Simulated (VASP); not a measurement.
# AgF (P6_3mc) in VASP: single point with r2SCAN+rVV10

Aim: the single point of AgF with r2SCAN+rVV10.

Everything below comes from runs of VASP 6.6.1. Logs are shortened: lines on timing, memory, paths and dates and some standing lists are left out, and cuts for length are marked.

### 1 The cell of the first run

Symmetry: P6_3mc, No. 186, hexagonal system. Conventional cell: a = 3.086 Å, b = 3.086 Å, c = 7.444 Å, α = 90.00°, β = 90.00°, γ = 120.00°. Ag (site symmetry 3m) has 4 F at 2.15 to 2.38 Å within 2.8 Å. F (site symmetry 3m) has 4 Ag at 2.15 to 2.38 Å within 2.8 Å.

### 2 Single point, r2SCAN+rVV10

Input file POSCAR:

```
AgF
1.0
    3.0859288886      0.0000000000      0.0000000000
   -1.5429644443      2.6724928118      0.0000000000
    0.0000000000      0.0000000000      7.4438726084
Ag F
2 2
Direct
    0.3333333333      0.6666666667      0.0432209601
    0.6666666667      0.3333333333      0.5432209601
    0.3333333333      0.6666666667      0.3317790399
    0.6666666667      0.3333333333      0.8317790399
```

Input file INCAR.step1:

```
SYSTEM = AgF
  PREC = Accurate
  ENCUT = 770
  ISMEAR = 0
  SIGMA = 0.01
  LREAL = .FALSE.
  LASPH = .TRUE.
  NELM = 120
  NBANDS = 34
  GGA = PE
  ALGO = Normal
  EDIFF = 1E-5
  LWAVE = .TRUE.
  LCHARG = .FALSE.
  GGA_COMPAT = .FALSE.
```

Input file INCAR.step2:

```
SYSTEM = AgF
  PREC = Accurate
  ENCUT = 770
  EDIFF = 1E-6
  ISMEAR = 0
  SIGMA = 0.01
  LREAL = .FALSE.
  LASPH = .TRUE.
  NELM = 120
  ALGO = Normal
  ISIF = 2
  LWAVE = .FALSE.
  LCHARG = .TRUE.
  METAGGA = R2SCAN
  LMIXTAU = .TRUE.
  LUSE_VDW = .TRUE.
  IVDW_NL = 2
  BPARAM = 11.95
  CPARAM = 0.0093
  LELF = .TRUE.
  LVHAR = .TRUE.
  NBANDS = 34
  ISTART = 1
  GGA_COMPAT = .FALSE.
```

Input file KPOINTS:

```
Automatic mesh
0
G
  6 6 2
  0 0 0
```

Potentials or basis: VASP PAW PBE potentials, release 64 (Ag_sv_GW, F).

Run with:

```console
cat potpaw_PBE.64/Ag_sv_GW/POTCAR potpaw_PBE.64/F/POTCAR > POTCAR
cp INCAR.step1 INCAR
mpirun -np 1 vasp_std > vasp.out
cp INCAR.step2 INCAR
mpirun -np 1 vasp_std > vasp.out
```

OUTCAR:

```text
SYSTEM = AgF
   PREC = Accurate
   ENCUT = 770
   EDIFF = 1E-6
   ISMEAR = 0
   LREAL = .FALSE.
   LASPH = .TRUE.
   NELM = 120
   ISIF = 2
   METAGGA = R2SCAN
   IVDW_NL = 2
   BPARAM = 11.95
   ISTART = 1

 ion  position               nearest neighbor table
   1  0.333  0.667  0.043-   3 2.15
   2  0.667  0.333  0.543-   4 2.15
   3  0.333  0.667  0.332-   1 2.15
   4  0.667  0.333  0.832-   2 2.15

  LATTYP: Found a hexagonal cell.
 ALAT       =     3.0859288886
 C/A-ratio  =     2.4121983614

  Lattice vectors:

 A1 = (   3.0859288886,   0.0000000000,   0.0000000000)
 A2 = (  -1.5429644443,   2.6724928118,   0.0000000000)
 A3 = (   0.0000000000,   0.0000000000,   7.4438726084)

Analysis of symmetry for initial positions (statically):
=====================================================================
 Subroutine PRICEL returns:
 Original cell was already a primitive cell.

 Routine SETGRP: Setting up the symmetry group for a
 hexagonal supercell.

 Subroutine GETGRP returns: Found 12 space group operations
 (whereof  6 operations were pure point group operations)
 out of a pool of 24 trial point group operations.

The static configuration has the point symmetry C_3v.
 The point group associated with its full space group is C_6v.

Analysis of symmetry for dynamics (positions and initial velocities):
=====================================================================
 Subroutine PRICEL returns:
 Original cell was already a primitive cell.

 Routine SETGRP: Setting up the symmetry group for a
 hexagonal supercell.

 Subroutine GETGRP returns: Found 12 space group operations
 (whereof  6 operations were pure point group operations)
 out of a pool of 24 trial point group operations.

The dynamic configuration has the point symmetry C_3v.
 The point group associated with its full space group is C_6v.

 Subroutine INISYM returns: Found 12 space group operations
 (whereof  6 operations are pure point group operations),
 and found     1 'primitive' translations

----------------------------------------------------------------------------------------

                                     Primitive cell

  volume of cell :      61.3905

  direct lattice vectors                    reciprocal lattice vectors
     3.085928889  0.000000000  0.000000000     0.324051537  0.187091242  0.000000000
    -1.542964444  2.672492812  0.000000000     0.000000000  0.374182484  0.000000000
     0.000000000  0.000000000  7.443872608     0.000000000  0.000000000  0.134338677

  length of vectors
     3.085928889  3.085928889  7.443872608     0.374182484  0.374182484  0.134338677

  position of ions in fractional coordinates (direct lattice)
     0.333333333  0.666666667  0.043220960
     0.666666667  0.333333333  0.543220960
     0.333333333  0.666666667  0.331779040
     0.666666667  0.333333333  0.831779040

  ion indices of the primitive-cell ions
   primitive index   ion index
                 1           1
                 2           2
                 3           3
                 4           4

----------------------------------------------------------------------------------------

 KPOINTS: Automatic mesh

Automatic generation of k-mesh.
 Grid dimensions read from file:
 generate k-points for:    6    6    2

 Generating k-lattice:

  Cartesian coordinates                     Fractional coordinates (reciprocal lattice)
     0.054008590  0.031181874  0.000000000     0.166666667 -0.000000000  0.000000000
     0.000000000  0.062363747  0.000000000     0.000000000  0.166666667  0.000000000
     0.000000000  0.000000000  0.067169339     0.000000000  0.000000000  0.500000000

  Length of vectors
     0.062363747  0.062363747  0.067169339

  Shift w.r.t. Gamma in fractional coordinates (k-lattice)
     0.000000000  0.000000000  0.000000000

 Subroutine IBZKPT returns following result:
 ===========================================

 Found     14 irreducible k-points:

 Following reciprocal coordinates:
            Coordinates               Weight
  0.000000  0.000000  0.000000      1.000000
  0.166667 -0.000000  0.000000      6.000000
  0.333333 -0.000000  0.000000      6.000000
  0.500000  0.000000  0.000000      3.000000
  0.166667  0.166667  0.000000      6.000000
  0.333333  0.166667  0.000000     12.000000
  0.333333  0.333333  0.000000      2.000000
  0.000000  0.000000  0.500000      1.000000
  0.166667 -0.000000  0.500000      6.000000
  0.333333 -0.000000  0.500000      6.000000
  0.500000  0.000000  0.500000      3.000000
  0.166667  0.166667  0.500000      6.000000
  0.333333  0.166667  0.500000     12.000000
  0.333333  0.333333  0.500000      2.000000
   k-points           NKPTS =     14   k-points in BZ     NKDIM =     14   number of bands    NBANDS=     34
   number of dos      NEDOS =    301   number of ions     NIONS =      4
   total plane-waves  NPLWV =  54880
   dimension x,y,z NGX =    28 NGY =   28 NGZ =   70
   dimension x,y,z NGXF=    56 NGYF=   56 NGZF=  140
   ions per type =               2   2
   NGX,Y,Z   is equivalent  to a cutoff of  15.08, 15.08, 15.63 a.u.
   NGXF,Y,Z  is equivalent  to a cutoff of  30.17, 30.17, 31.27 a.u.
 SYSTEM =  AgF
   PREC   = accura    normal or accurate (medium, high low for compatibility)
   ISTART =      1    job   : 0-new  1-cont  2-samecut
   ICHARG =      0    charge: 1-file 2-atom 10-const
   ISPIN  =      1    spin polarized calculation?
   LNONCOLLINEAR =      F non collinear calculations
   LSORBIT =      F    spin-orbit coupling
   LASPH  =      T    aspherical Exc in radial PAW
   ENCUT  =  770.0 eV  56.59 Ry    7.52 a.u.   6.98  6.98 16.84*2*pi/ulx,y,z
   NELM   =    120;   NELMIN=  2; NELMDL=  0     # of ELM steps
   EDIFF  = 0.1E-05   stopping-criterion for ELM
   LREAL  =      F    real-space projection
[... 7 lines left out ...]
   TEBEG  =    0.0;   TEEND  =   0.0 temperature during run
   PSTRESS=    0.0 pullay stress
   NELECT =      52.0000    total number of electrons
   NUPDOWN=      -1.0000    fix difference up-down
   EMIN   =  10.00;   EMAX   =-10.00  energy-range for DOS
   EFERMI =   0.00;   METHOD = LEGACY
   ISMEAR =     0;   SIGMA  =   0.01  broadening in eV -4-tet -1-fermi 0-gaus
   EFERMI_NEDOS =   21; number of points for ismear=-14 and -15
   IALGO  =     38    algorithm
   IMIX   =      4    mixing-type and parameters
     AMIX     =   0.40;   BMIX     =  1.00
     AMIX_MAG =   1.60;   BMIX_MAG =  1.00
  volume/ion in A,a.u.               =      15.35       103.57
  Fermi-wavevector in a.u.,A,eV,Ry     =   1.548967  2.927123 32.644439  2.399299
  Thomas-Fermi vector in A             =   2.653841
   LORBIT       =      0    0 simple, 1 ext, 2 COOP (PROOUT), +10 PAW based schemes
   METAGGA = R2SCAN    functional components
   LHFCALC =     F    Hartree Fock is set to
   AEXX    =    0.0000 exact exchange contribution
   IVDW_NL    =     2    kernel type
   BPARAM     =11.9500
   IVDW    =     0    specifies the selected vdW correction
   LEPSILON=     F    determine dielectric tensor
   LRPA    =     F    only Hartree local field effects (RPA)
 non-spin polarized calculation
 Gauss-broadening in eV      SIGMA  =   0.01
  energy-cutoff  :      770.00
  volume of cell :       61.39
 maximum number of plane-waves:      3000
 NGX is ok and might be reduce to    28
   NGX = 13   NGY = 13   NGZ = 33

 number of electron      51.9999998 magnetization

 Free energy of the ion-electron system (eV)
  ---------------------------------------------------
  ext. energy  EPLUGINS =         0.00000000
  ---------------------------------------------------
  free energy    TOTEN  =       -47.48129731 eV

  energy without entropy =      -47.48129731  energy(sigma->0) =      -47.48129731

 E-fermi :   1.9463     XC(G=0): -11.2391

 val. band max:        1.5980938478   @ k =   0.3333   0.1667   0.0000
 cond. band min:       2.3087943572   @ k =   0.0000   0.0000   0.0000
 fundamental gap:      0.7107005094
 Fermi energy:         1.9462752035

 k-point     1 :       0.0000    0.0000    0.0000
  band No.  band energies     occupation
      1     -90.2324      2.00000
      2     -90.2323      2.00000
      3     -52.8906      2.00000
      4     -52.8906      2.00000
      5     -52.8905      2.00000
      6     -52.8905      2.00000
[... 26 lines left out ...]
     33      21.0648      0.00000
     34      21.6915      0.00000

 k-point     2 :       0.1667   -0.0000    0.0000
  band No.  band energies     occupation
      1     -90.2313      2.00000
      2     -90.2313      2.00000
      3     -52.9052      2.00000
      4     -52.9051      2.00000
      5     -52.8944      2.00000
      6     -52.8942      2.00000
[... 26 lines left out ...]
     33      18.5724      0.00000
     34      19.3503      0.00000

 k-point     3 :       0.3333   -0.0000    0.0000
  band No.  band energies     occupation
      1     -90.2291      2.00000
      2     -90.2291      2.00000
      3     -52.9343      2.00000
      4     -52.9342      2.00000
      5     -52.9019      2.00000
      6     -52.9017      2.00000
[... 26 lines left out ...]
     33      17.0329      0.00000
     34      17.0814      0.00000

 k-point     4 :       0.5000    0.0000    0.0000
  band No.  band energies     occupation
      1     -90.2280      2.00000
      2     -90.2280      2.00000
      3     -52.9488      2.00000
      4     -52.9487      2.00000
      5     -52.9057      2.00000
      6     -52.9055      2.00000
[... 26 lines left out ...]
     33      16.8457      0.00000
     34      17.4369      0.00000

 k-point     5 :       0.1667    0.1667    0.0000
  band No.  band energies     occupation
      1     -90.2296      2.00000
      2     -90.2296      2.00000
      3     -52.9243      2.00000
      4     -52.9243      2.00000
      5     -52.9027      2.00000
      6     -52.9026      2.00000
[... 26 lines left out ...]
     33      15.9261      0.00000
     34      16.7658      0.00000

 k-point     6 :       0.3333    0.1667    0.0000
  band No.  band energies     occupation
      1     -90.2280      2.00000
      2     -90.2280      2.00000
      3     -52.9415      2.00000
      4     -52.9414      2.00000
      5     -52.9130      2.00000
      6     -52.9128      2.00000
[... 26 lines left out ...]
     33      14.3330      0.00000
     34      16.2995      0.00000

 k-point     7 :       0.3333    0.3333    0.0000
  band No.  band energies     occupation
      1     -90.2274      2.00000
      2     -90.2274      2.00000
      3     -52.9319      2.00000
      4     -52.9319      2.00000
      5     -52.9317      2.00000
      6     -52.9315      2.00000
[... 26 lines left out ...]
     33      15.3674      0.00000
     34      16.1486      0.00000

 k-point     8 :       0.0000    0.0000    0.5000
  band No.  band energies     occupation
      1     -90.2324      2.00000
      2     -90.2324      2.00000
      3     -52.8905      2.00000
      4     -52.8905      2.00000
      5     -52.8905      2.00000
      6     -52.8905      2.00000
[... 26 lines left out ...]
     33      21.0789      0.00000
     34      21.0790      0.00000

 k-point     9 :       0.1667   -0.0000    0.5000
  band No.  band energies     occupation
      1     -90.2313      2.00000
      2     -90.2313      2.00000
      3     -52.9051      2.00000
      4     -52.9051      2.00000
      5     -52.8943      2.00000
      6     -52.8943      2.00000
[... 26 lines left out ...]
     33      19.8363      0.00000
     34      19.8364      0.00000

 k-point    10 :       0.3333   -0.0000    0.5000
  band No.  band energies     occupation
      1     -90.2291      2.00000
      2     -90.2291      2.00000
      3     -52.9342      2.00000
      4     -52.9342      2.00000
      5     -52.9018      2.00000
      6     -52.9018      2.00000
[... 26 lines left out ...]
     33      18.1134      0.00000
     34      18.1260      0.00000

 k-point    11 :       0.5000    0.0000    0.5000
  band No.  band energies     occupation
      1     -90.2280      2.00000
      2     -90.2280      2.00000
      3     -52.9487      2.00000
      4     -52.9487      2.00000
      5     -52.9056      2.00000
      6     -52.9056      2.00000
[... 26 lines left out ...]
     33      16.3429      0.00000
     34      16.3429      0.00000

 k-point    12 :       0.1667    0.1667    0.5000
  band No.  band energies     occupation
      1     -90.2296      2.00000
      2     -90.2296      2.00000
      3     -52.9243      2.00000
      4     -52.9243      2.00000
      5     -52.9027      2.00000
      6     -52.9027      2.00000
[... 26 lines left out ...]
     33      16.0021      0.00000
     34      16.0021      0.00000

 k-point    13 :       0.3333    0.1667    0.5000
  band No.  band energies     occupation
      1     -90.2280      2.00000
      2     -90.2280      2.00000
      3     -52.9415      2.00000
      4     -52.9415      2.00000
      5     -52.9129      2.00000
      6     -52.9129      2.00000
[... 26 lines left out ...]
     33      15.2654      0.00000
     34      15.2654      0.00000

 k-point    14 :       0.3333    0.3333    0.5000
  band No.  band energies     occupation
      1     -90.2274      2.00000
      2     -90.2274      2.00000
      3     -52.9319      2.00000
      4     -52.9319      2.00000
      5     -52.9316      2.00000
      6     -52.9316      2.00000
[... 26 lines left out ...]
     33      16.5250      0.00000
     34      16.5251      0.00000

------------------------ aborting loop because EDIFF is reached ----------------------------------------

  FORCE on cell =-STRESS in cart. coord.  units (eV):
  Direction    XX          YY          ZZ          XY          YZ          ZX
  --------------------------------------------------------------------------------------
  -------------------------------------------------------------------------------------
  Total       -0.7175436     -0.7175436     -0.6632494      0.0000000      0.0000000      0.0000000
  in kB      -18.7265387    -18.7265387    -17.3095601      0.0000000      0.0000000      0.0000000
  external PRESSURE =     -18.2542125 kB  Pullay stress =       0.0000000 kB

 VOLUME and BASIS-vectors are now :
 -----------------------------------------------------------------------------
  energy-cutoff  :      770.00
  volume of cell :       61.39
      direct lattice vectors                 reciprocal lattice vectors
     3.085928889  0.000000000  0.000000000     0.324051537  0.187091242  0.000000000
    -1.542964444  2.672492812  0.000000000     0.000000000  0.374182484  0.000000000
     0.000000000  0.000000000  7.443872608     0.000000000  0.000000000  0.134338677

 POSITION                                       TOTAL-FORCE (eV/Angst)
 -----------------------------------------------------------------------------------
     -0.00000      1.78166      0.32173         0.000000      0.000000      0.006012
      1.54296      0.89083      4.04367        -0.000000      0.000000      0.006012
     -0.00000      1.78166      2.46972        -0.000000      0.000000     -0.006012
      1.54296      0.89083      6.19166        -0.000000      0.000000     -0.006012
 -----------------------------------------------------------------------------------
    total drift:                               -0.000001      0.000000     -0.002168

  FREE ENERGIE OF THE ION-ELECTRON SYSTEM (eV)
  ---------------------------------------------------
  free  energy   TOTEN  =       -47.4812973120 eV

  energy  without entropy=      -47.4812973120  energy(sigma->0) =      -47.48129731
```

Wall time 6 min (1 thread of Intel Xeon Platinum 8375C at 2.90GHz (Ice Lake), shared host); peak memory 0.46 GiB.

What came out:

| Property | Result |
| --- | --- |
| Free energy | -47.4813 eV |
| Pressure | -1.8 GPa |
| Largest force | 0.006 eV/Å |
| Band gap on the k mesh | 0.71 eV (least direct gap 1.15 eV) |

Forces in eV/Å, atoms in the order of the input:
```
Ag   0.000  0.000  0.006
Ag   0.000  0.000  0.006
F    0.000  0.000 -0.006
F    0.000  0.000 -0.006
```

Caveat: the k points lie up to 0.42 Å⁻¹ apart; the structure was generated, so it needn't be the stable form of AgF; semilocal functionals underestimate gaps, and a narrow one can read as zero; the PAW data sets were made with another functional, which shifts forces and pressure a little. A k mesh can miss the band edges.
